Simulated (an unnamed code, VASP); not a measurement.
## W16O in two plane-wave programs

Aim: how closely do two programs agree when they are given the same cell, functional and k mesh? Of the first pair: The structure shown is the start of the unnamed-code relaxation below; VASP solves that cell, so the two are compared at the walk's first step.

Method: plane waves, with VASP 6.6.1 beside it; PBE, in the unnamed code.

## (1) The starting structure

The cell holds 17 atoms: 16 W and 1 O. Its edges and angles: a = 6.369 Å, b = 5.515 Å, c = 23.068 Å, α = 90.0°, β = 90.0°, γ = 54.7°. It derives from W. Vacuum lies along c.

## (2) the unnamed code: relaxation, PBE

The unnamed code runs on its PAW soft_1 files.

The two programs are compared at the cell with which this relaxation starts, whose forces are those of its first step.

Input file input.yaml:

```yaml
crystal:
  lattice:
    - [6.3687169402, 0.0, 0.0]
    - [3.1843584701, 4.5033659568, 0.0]
    - [0.0, 0.0, 23.0680653393]
  atoms:
    - { symbol: W, position: [0.75, 0.5, 0.326597] }
    - { symbol: W, position: [0.25, 0.5, 0.326597] }
    - { symbol: W, position: [0.75, 0.0, 0.326597] }
    - { symbol: W, position: [0.25, 0.0, 0.326597] }
    - { symbol: W, position: [0.0, 0.0, 0.424208] }
    - { symbol: W, position: [0.5, 0.0, 0.424208] }
    - { symbol: W, position: [0.0, 0.5, 0.424208] }
    - { symbol: W, position: [0.5, 0.5, 0.424208] }
    - { symbol: W, position: [0.75, 0.5, 0.521818] }
    - { symbol: W, position: [0.25, 0.5, 0.521818] }
    - { symbol: W, position: [0.75, 0.0, 0.521818] }
    - { symbol: W, position: [0.25, 0.0, 0.521818] }
    - { symbol: W, position: [0.0, 0.0, 0.619428] }
    - { symbol: W, position: [0.5, 0.0, 0.619428] }
    - { symbol: W, position: [0.0, 0.5, 0.619428] }
    - { symbol: W, position: [0.5, 0.5, 0.619428] }
    - { symbol: O, position: [0.1875, 0.125, 0.673403] }
  periodic: [true, true, false]
kpoints:
  mp_grid: { grid: [6, 6, 1] }
hamiltonian:
  xc: pbe
  pseudopotentials: { kind: paw, paw: { folder: soft_1 } }
scf:
  occupations: { method: methfessel_paxton, width: 0.15 }
output:
  forces: true
  eigenvalues: true
relax:
  adjacent_minimum: "off"
  f_tol: 0.003
  max_steps: 120
  constraints: [{ sites: [0, 1, 2, 3, 4, 5, 6, 7] }]
```

Command:

```console
$ dft run input.yaml --threads 8 --pin off --max-ram 20480MiB --backend cpu --events-out ev --progress --plain --runs-dir out
```

Numbers of over 12 decimals in the logs are rounded to 6 here.

What it wrote:

```text
Warning: crystal.periodic: the lattice vector that does not repeat stood 0.000° off the slab's normal, 23.068 Å along it as the deck builds it. The run solves the slab on a vector along the normal, 39.800 Å long, with every atom where it was (on the deck's vector they left 15.07 Å outside them, and the widest stretch free of ions among them is 2.25 Å). A fractional position that the run reports is one of the run's ce [...]
The last accepted step is kept in <dir> (removed where the run ends without a failure and the disk answers)
crystal.periodic: the lattice vector that does not repeat stood 0.000° off the slab's normal, 23.068 Å along it as the deck builds it. The run solves the slab on a vector along the normal, 39.800 Å long, with every atom where it was (on the deck's vector they left 15.07 Å outside them, and the widest stretch free of ions among them is 2.25 Å). A fractional position that the run reports is one of the run's cell, which [...]
Engine: dft, aarch64-unknown-linux-gnu
Pseudopotentials: kind: paw
Pseudopotential: W, paw, valence charge 14, recommended cutoff 420 eV (normal), soft_1/W.paw
Pseudopotential: O, paw, valence charge 6, recommended cutoff 420 eV (normal), soft_1/O.paw
Functional definition: PBE
  parameter kappa = 0.804
  parameter beta = 0.066725
  exchange = pbe_x(kappa = kappa, mu = beta*pi^2/3)
  correlation = pbe_c(beta = beta)
Crystal: 17 atoms, lattice volume = 1141.499 Å³
Basis set: ecut = 420 eV, 22241 PW (Γ), exchange–correlation on 90×80×540 points (8 copies of the dense FFT grid, shifted against one another)
Bands: 138, of which v1, the nominal top of the filled ones, is band 115 counted from 1 (114 counted from 0)
Symmetry: 2 space group operations
[...]
--- Per-component energies (eV) ---
  E_band       = -7522.618744
  E_kinetic    = 6881.640701
  E_local      = -1167622.135766  (includes V_loc(G=0)·N_el)
  E_nonlocal   = -350.252525
  E_hartree    = 579987.330670
  E_xc         = -4335.326362
  E_vxc        = -3766.813717  (∫ρ·V_xc dr)
  E_paw        = -137405.714011  (= ΣΔE_a)
  E_vpaw       = -2639.718784  (= ΣTr[D̂ρ^β])
  E_aug_tail   = 0.003147  (compensation charges beyond the density's cutoff)
  E_ewald      = 556112.356125
  E_smearing   = -0.002542  (= −TS)
  E_closure    = 0.000000  (closes the sum)
  Σ components = -166732.100562   (vs F -166732.100562, Δ=0.00e0)
--- Forces (eV/Å), atoms counted from 1 ---
  atom   1  W      0.00360504     0.02657734     0.67309403
  atom   2  W     -0.00360504     0.02657734     0.67309403
  atom   3  W      0.00000000     0.01769614     0.67412700
  atom   4  W      0.00000000    -0.02915729     0.49462461
  atom   5  W     -0.06342206     0.01494589    -0.54009992
  atom   6  W      0.06342206     0.01494589    -0.54009992
  atom   7  W     -0.00000000    -0.15620815    -0.70113653
  atom   8  W     -0.00000000     0.08473301    -0.73403800
  atom   9  W      0.00018198    -0.00037973     0.00028287
  atom  10  W     -0.00018198    -0.00037973     0.00028287
  atom  11  W      0.00000000     0.00026436     0.00040110
  atom  12  W      0.00000000     0.00000880    -0.00078093
  atom  13  W     -0.00035104    -0.00026663     0.00023988
  atom  14  W      0.00035104    -0.00026663     0.00023988
  atom  15  W      0.00000000     0.00109471     0.00024587
  atom  16  W      0.00000000     0.00025999    -0.00017246
  atom  17  O     -0.00000000    -0.00043956    -0.00030176
  max |Σ_I F_I| component: 5.74e-6 eV/Å
--- Band table (eV; the first three rows and the last of 13) ---
  k-point 0: bands = [... 111 lower, -4.2726, -4.2582, -4.1670, -4.1267, -4.0784, -4.0473, -3.7770, -3.5889, ... 19 higher]
  k-point 1: bands = [... 111 lower, -4.9433, -4.8092, -4.6106, -4.4440, -4.2014, -4.1654, -4.0176, -3.9285, ... 19 higher]
  k-point 2: bands = [... 111 lower, -5.4985, -5.4476, -5.2778, -5.2508, -5.0186, -5.0085, -4.7192, -4.7026, ... 19 higher]
  k-point 12: bands = [... 111 lower, -6.0042, -5.9421, -4.9987, -4.8287, -4.7465, -4.5009, -4.2241, -4.0776, ... 19 higher]
--- Relaxed structure (8 steps of the walk, 8 accepted, 0 SCFs on fresh bases) ---
  F+E_penalty+E_count = -166732.10056231 eV   max|allowed force component| = 1.095e-3 eV/Å
  cell:  # Å, volume = 1141.4986 Å³
    - [6.3687169402, 0.0, 0.0]
    - [3.1843584701, 4.5033659568, 0.0]
    - [0.0, 0.0, 39.800287]
  atoms:
    - { symbol: W, position: [0.75, 0.5, 0.189294] }
    - { symbol: W, position: [0.25, 0.5, 0.189294] }
    - { symbol: W, position: [0.75, 0.0, 0.189294] }
    - { symbol: W, position: [0.25, 0.0, 0.189294] }
    - { symbol: W, position: [0.0, 0.0, 0.245869] }
    - { symbol: W, position: [0.5, 0.0, 0.245869] }
    - { symbol: W, position: [0.0, 0.5, 0.245869] }
    - { symbol: W, position: [0.5, 0.5, 0.245869] }
    - { symbol: W, position: [0.751694, 0.498592, 0.302915] }
    - { symbol: W, position: [0.249714, 0.498592, 0.302915] }
    - { symbol: W, position: [0.751999, -0.00399759, 0.301753] }
    - { symbol: W, position: [0.250750, -0.00150047, 0.302652] }
    - { symbol: W, position: [0.00110557, -0.00389376, 0.358872] }
    - { symbol: W, position: [0.502788, -0.00389376, 0.358872] }
    - { symbol: W, position: [-0.00618381, 0.512368, 0.357816] }
    - { symbol: W, position: [0.514245, 0.471511, 0.355852] }
    - { symbol: O, position: [0.189153, 0.121693, 0.387921] }
```

Elapsed: 8.9 min, on 8 threads of Arm Neoverse N1, shared host; peak memory 5.7 GiB.

## (3) VASP: single point, PBE, start cell, pair 1

The same cell, functional, mesh and smearing now go to VASP, with its own data sets.

Lines of VASP's logs that name or quote its potential files are left out.

Input file INCAR:

```
SYSTEM = W16O
PREC = Accurate
ENCUT = 520
EDIFF = 1E-06
NELM = 120
ISMEAR = 1
SIGMA = 0.15
LREAL = .FALSE.
ALGO = Normal
GGA = PE
NBANDS = 68
LASPH = .TRUE.
LORBIT = 11
LWAVE = .FALSE.
LCHARG = .FALSE.
ISIF = 2
LDIPOL = .TRUE.
IDIPOL = 3
DIPOL = 0.5 0.5 0.485
LVHAR = .TRUE.
GGA_COMPAT = .FALSE.
NELMDL = -8
KPAR = 4
```

Input file POSCAR:

```
W16O
1.0
    6.3687169402      0.0000000000      0.0000000000
    3.1843584701      4.5033659568      0.0000000000
    0.0000000000      0.0000000000     23.0680653393
W O
16 1
Direct
    0.7500000023      0.5000000048      0.3265970028
    0.2499999190      0.5000000048      0.3265970028
    0.7499999630      0.0000000000      0.3265970028
    0.2499999630      0.0000000000      0.3265970028
    1.0000000000      0.0000000000      0.4242080060
    0.4999999262      0.0000000000      0.4242080060
    0.9999999607      0.5000000048      0.4242080060
    0.4999999606      0.5000000048      0.4242080060
    0.7500000023      0.5000000048      0.5218180122
    0.2499999190      0.5000000048      0.5218180122
    0.7499999630      0.0000000000      0.5218180122
    0.2499999630      0.0000000000      0.5218180122
    1.0000000000      0.0000000000      0.6194280183
    0.4999999262      0.0000000000      0.6194280183
    0.9999999607      0.5000000048      0.6194280183
    0.4999999606      0.5000000048      0.6194280183
    0.1874999347      0.1250000567      0.6734029825
```

Input file KPOINTS:

```
Automatic mesh
0
Gamma
6 6 1
0 0 0
```

The projector-augmented-wave data sets are W and O (PBE family, release 64).

Command:

```console
$ mpirun -np 4 vasp_std
```

What it wrote:

```text
[banner, memory and clock lines left out]
running    4 mpi-ranks, on    1 nodes
 distrk:  each k-point on    1 cores,    4 groups
 distr:  one band on    1 cores,    1 groups

 POSCAR found type information on POSCAR W O
 POSCAR found :  2 types and      17 ions
|                                                                             |
|               ----> ADVICE to this user running VASP <----                  |
|                                                                             |
|     You have a (more or less) 'large supercell' and for larger cells it     |
|     might be more efficient to use real-space projection operators.         |
|     Therefore, try LREAL= Auto in the INCAR file.                           |
|     Mind: For very accurate calculation, you might also keep the            |
|     reciprocal projection scheme (i.e. LREAL=.FALSE.).                      |
|                                                                             |

 LDA part: xc-table for (Slater+PW92), standard interpolation
 POSCAR, INCAR and KPOINTS ok, starting setup
 FFT: planning ... GRIDC
 FFT: planning ... GRID_SOFT
 FFT: planning ... GRID
 WAVECAR not read
 entering main loop
       N       E                     dE             d eps       ncg     rms          rms(c)
DAV:   1     0.547889177512E+03    0.54789E+03   -0.38752E+04  1768   0.121E+03
DAV:   2    -0.138119764096E+03   -0.68601E+03   -0.65050E+03  2508   0.275E+02
DAV:   3    -0.213652960203E+03   -0.75533E+02   -0.72827E+02  2136   0.864E+01
DAV:   4    -0.219180369298E+03   -0.55274E+01   -0.54263E+01  2816   0.198E+01
DAV:   5    -0.219350295206E+03   -0.16993E+00   -0.16885E+00  2736   0.379E+00
DAV:   6    -0.219358355284E+03   -0.80601E-02   -0.80276E-02  2968   0.662E-01
DAV:   7    -0.219358630389E+03   -0.27511E-03   -0.27436E-03  2784   0.124E-01
DAV:   8    -0.219358652157E+03   -0.21768E-04   -0.21731E-04  2944   0.253E-02    0.741E+01
DAV:   9    -0.210361447874E+03    0.89972E+01   -0.44741E+01  2728   0.208E+01    0.365E+01
DAV:  10    -0.325522298775E+03   -0.11516E+03   -0.48907E+02  3292   0.800E+01    0.443E+01
DAV:  11    -0.218168636056E+03    0.10735E+03   -0.62757E+02  3188   0.672E+01    0.215E+01
DAV:  12    -0.206053298963E+03    0.12115E+02   -0.18078E+02  3136   0.383E+01    0.120E+01
DAV:  13    -0.205512247493E+03    0.54105E+00   -0.41830E+01  2816   0.194E+01    0.634E+00
DAV:  14    -0.205458717343E+03    0.53530E-01   -0.46335E+00  2864   0.682E+00    0.513E+00
[...]
DAV:  29    -0.205267526784E+03   -0.68676E-05   -0.53322E-06  1840   0.793E-03    0.160E-02
DAV:  30    -0.205267547626E+03   -0.20841E-04   -0.18246E-06  1472   0.539E-03    0.483E-03
DAV:  31    -0.205267567276E+03   -0.19651E-04   -0.17312E-06  1360   0.427E-03    0.393E-03
DAV:  32    -0.205267575644E+03   -0.83675E-05   -0.15626E-06  1488   0.319E-03    0.448E-03
DAV:  33    -0.205267581626E+03   -0.59824E-05   -0.19822E-07  1168   0.167E-03    0.352E-03
DAV:  34    -0.205267597836E+03   -0.16210E-04   -0.56446E-07  1336   0.201E-03    0.225E-03
DAV:  35    -0.205267603798E+03   -0.59620E-05   -0.70132E-07  1408   0.195E-03    0.310E-03
DAV:  36    -0.205267604013E+03   -0.21550E-06   -0.94986E-08  1160   0.117E-03
   1 F= -.20526760E+03 E0= -.20526537E+03  d E =-.668983E-02
```

(Part 1 of 2 ends here.)

[Lines on the potential files, build, host, timing and source positions are cut from VASP's logs without a mark.]

[Logs are printed without paths, hosts, clocks, repeated set-up lines and the standing remarks that a program may print on its own settings, such as how far it seeks lower states.]

[Hosts, paths, dates, database ids (printed as entryN), source tags and the programs' standing remarks are cut or masked in the printed files.]

[VASP runs that did not converge can be left out without a line of their own.]
